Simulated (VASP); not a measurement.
# CHClF₂: convergence, constrained molecular dynamics

CHClF₂, molecule in box, 5 atoms in the cell. PBE, constrained or biased molecular dynamics; PAW potentials F, C, Cl, H (PBE set). VASP 6.6.1.

Wanted: energy drift within 1 meV/atom/ps; energy fluctuation within 1 meV/atom.

Held coordinates: all bonds to hydrogen; Forces: trained on the fly.

POSCAR:
```
HCClF2
   1.00000000000000
     8.5000000000000000    0.0000000000000000    0.0000000000000000
     0.0000000000000000    8.0000000000000000    0.0000000000000000
     0.0000000000000000    0.0000000000000000    8.0000000000000000
  F               C               Cl              H
     2     1     1     1
Direct
     0.4922606252559064    0.1515948617519501    0.5621120070347509
     0.4721227417144928    0.2553319949689130    0.3077557939596261
     0.5377077762827868    0.2806253488695385    0.4614240276338016
     0.4710081347781929    0.4718999566747787    0.5453689379143803
     0.6665544416046290    0.2815976666482121    0.4501681694826898
```

The series start from Time step (fs): 1; SHAKETOL: 1e-6. Each series keeps the choices made before it, and each single choice may use up half of a tolerance.

## Time step (fs)

| Time step (fs) | Energy drift (meV/atom/ps) | Energy fluctuation (meV/atom) | Time (s) |
|---|---|---|---|
| 4 | 0.0 | 0.4 | 5.1 |
| 3 | 0.0 | 0.2 | 6.7 |
| 2 | 0.0 | 0.1 | 9.9 |
| 1.5 | 0.0 | 0.0 | 13 |
| 1 | 0.0 | 0.0 | 13 |
| 0.5 (reference) | 0.0 | 0.0 | 32 |

Chosen: 4, the loosest value from which every tighter one stays within half of the tolerance.

## SHAKETOL

| SHAKETOL | Energy drift (meV/atom/ps) | Energy fluctuation (meV/atom) | Time (s) |
|---|---|---|---|
| 0.01 | -0.2 | 0.6 | 6.2 |
| 0.001 | -0.1 | 0.5 | 4.8 |
| 0.0001 | 0.0 | 0.3 | 6.0 |
| 1e-5 | 0.0 | 0.4 | 4.7 |
| 1e-6 | 0.0 | 0.4 | 5.1 |
| 1e-8 (reference) | 0.0 | 0.4 | 6.1 |

Chosen: 0.01.

## All choices together

| Input | Energy drift (meV/atom/ps) | Energy fluctuation (meV/atom) | Time (s) |
|---|---|---|---|
| no constraints at a long step (naive) | no result | no result | 1.6 |
| chosen settings | -0.2 | 0.6 | 6.2 |
| reference settings throughout | 0.0 | 0.0 | 37 |

The tolerance is met.

## The input

INCAR:
```
ANDERSEN_PROB = 0.0 ; ENCUT = 400
IBRION = 0 ; ISIF = 2
ISMEAR = 0 ; ISYM = 0
LCHARG = False ; LWAVE = False
MDALGO = 1 ; ML_LMLFF = True
ML_MODE = run ; ML_OUTBLOCK = 10
NSW = 2500 ; NWRITE = 0
POTIM = 4.0 ; PREC = Normal
RANDOM_SEED = 877494 0 0 ; SHAKETOL = 0.01
SIGMA = 0.05 ; TEBEG = 300
```

KPOINTS:
```
k-points
0
Gamma
  1 1 1
```

ICONST:
```
R 3 5 0
```

Commands:
```
cat potpaw_PBE.64/F/POTCAR potpaw_PBE.64/C/POTCAR potpaw_PBE.64/Cl/POTCAR potpaw_PBE.64/H/POTCAR > POTCAR
cp ../ML_FF ML_FF
cp ../POSCAR.min POSCAR
mpirun -np 4 vasp_gam > vasp.out
```

Limits: ML_FF is the force field of an earlier training run on this subject; POSCAR.min is its relaxed minimum; forces come from a force field fitted to DFT on this subject alone.

The chosen input took VASP 6.6.1 6.2 s on 4 cores (Intel Xeon Platinum 8488C (Sapphire Rapids)), a shared host.
